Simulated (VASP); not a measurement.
A convergence study with VASP on Zn (hcp): a few settings are varied, all else stays as given below, so the limit is that of these other settings. The cell's lengths are 1 % over those of the tabulated start and one atom is moved, so it is off equilibrium.

```xyz
2
Lattice="1.3433 -2.3267 0.0000 1.3433 2.3267 0.0000 0.0000 0.0000 4.9995" Properties=species:S:1:pos:R:3 pbc="T T T"
Zn     1.3433     0.7756     1.2499
Zn     1.4039    -0.7756     3.7496
```

Calculation: PBE GGA, VASP's PBE PAW potentials (set 64) (plane waves; VASP). The last row used: ADDGRID = .TRUE., 500 eV cut-off, 17×17×8 Γ-centred mesh, first-order Methfessel-Paxton smearing of 0.10 eV, potentials Zn.

| setting | E (eV/atom) | pressure (GPa) | largest force (eV/Å) | plane waves |
|---|---|---|---|---|
| ADDGRID = unset, ENCUT = 200, PREC = Low | -0.6001 | -89.98 | 0.013 | 216 |
| ADDGRID = unset, ENCUT = 200, PREC = Normal | -0.5945 | -90.06 | 0.004 | 216 |
| ADDGRID = .TRUE., ENCUT = 200, PREC = Normal | -0.5945 | -90.03 | 0.006 | 216 |
| ADDGRID = unset, ENCUT = 200, PREC = Accurate | -0.5918 | -90.18 | 0.007 | 216 |
| ADDGRID = .TRUE., ENCUT = 200, PREC = Accurate | -0.5917 | -90.17 | 0.007 | 216 |
| ADDGRID = unset, ENCUT = 300, PREC = Low | -1.1081 | -1.83 | 0.026 | 380 |
| ADDGRID = unset, ENCUT = 300, PREC = Normal | -1.1018 | -1.92 | 0.029 | 380 |
| ADDGRID = .TRUE., ENCUT = 300, PREC = Normal | -1.1017 | -1.91 | 0.028 | 380 |
| ADDGRID = unset, ENCUT = 300, PREC = Accurate | -1.1015 | -1.90 | 0.028 | 380 |
| ADDGRID = .TRUE., ENCUT = 300, PREC = Accurate | -1.1015 | -1.91 | 0.028 | 380 |
| ADDGRID = unset, ENCUT = 400, PREC = Low | -1.1059 | -2.25 | 0.025 | 592 |
| ADDGRID = unset, ENCUT = 400, PREC = Normal | -1.0998 | -2.37 | 0.028 | 592 |
| ADDGRID = .TRUE., ENCUT = 400, PREC = Normal | -1.0996 | -2.34 | 0.028 | 592 |
| ADDGRID = unset, ENCUT = 400, PREC = Accurate | -1.0995 | -2.34 | 0.028 | 592 |
| ADDGRID = .TRUE., ENCUT = 400, PREC = Accurate | -1.0995 | -2.34 | 0.028 | 592 |
| ADDGRID = unset, ENCUT = 500, PREC = Low | -1.1066 | -1.68 | 0.025 | 816 |
| ADDGRID = unset, ENCUT = 500, PREC = Normal | -1.1002 | -1.74 | 0.028 | 816 |
| ADDGRID = .TRUE., ENCUT = 500, PREC = Normal | -1.1003 | -1.76 | 0.028 | 816 |
| ADDGRID = unset, ENCUT = 500, PREC = Accurate | -1.1002 | -1.77 | 0.028 | 816 |
| ADDGRID = .TRUE., ENCUT = 500, PREC = Accurate | -1.1002 | -1.77 | 0.028 | 816 |

Left out are rungs that failed or repeat a setting and relaxations that didn't move; long series are thinned to 24 rows.

The compound is Zn in the hcp structure. The cell was not relaxed at this level, it is distorted from the ideal structure.
